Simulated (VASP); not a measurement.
Given:

```xyz
3
Lattice="1.8761 -3.2495 0.0000 1.8761 3.2495 0.0000 0.0000 0.0000 6.3537" Properties=species:S:1:pos:R:3 pbc="T T T"
Zr     0.0000     0.0000     0.0000
Se     1.8761     1.0832     1.5544
Se     1.8761    -1.0832     4.7994
```

Method: MS2 meta-GGA, VASP's PBE PAW potentials (set 64) (plane waves; VASP). Numerical set-up: 520 eV cut-off, 7×7×4 Γ-centred mesh, Gaussian smearing of 0.050 eV, potentials Zr_sv Se.

The ions and cell shape at fixed volume are relaxed. Give the cell that the relaxation ends in.

```xyz
3
Lattice="1.8870 -3.2684 0.0000 1.8870 3.2684 0.0000 0.0000 0.0000 6.2803" Properties=species:S:1:pos:R:3 pbc="T T T"
Zr     0.0000     0.0000     6.2803
Se     1.8870     1.0895     1.5749
Se     1.8870    -1.0895     4.7054
```
Space group P-3m1 (164), at a tolerance of 0.03 Å.

How much energy does the relaxation gain?

The energy (σ→0) changes by -4.7 meV/atom, in 5 ionic steps.

The compound is ZrSe2 in the 1T layered structure. This cell is one point of a volume scan, at 0.97 of the reference volume. Symmetry was kept, so distortions that lower it aren't found.
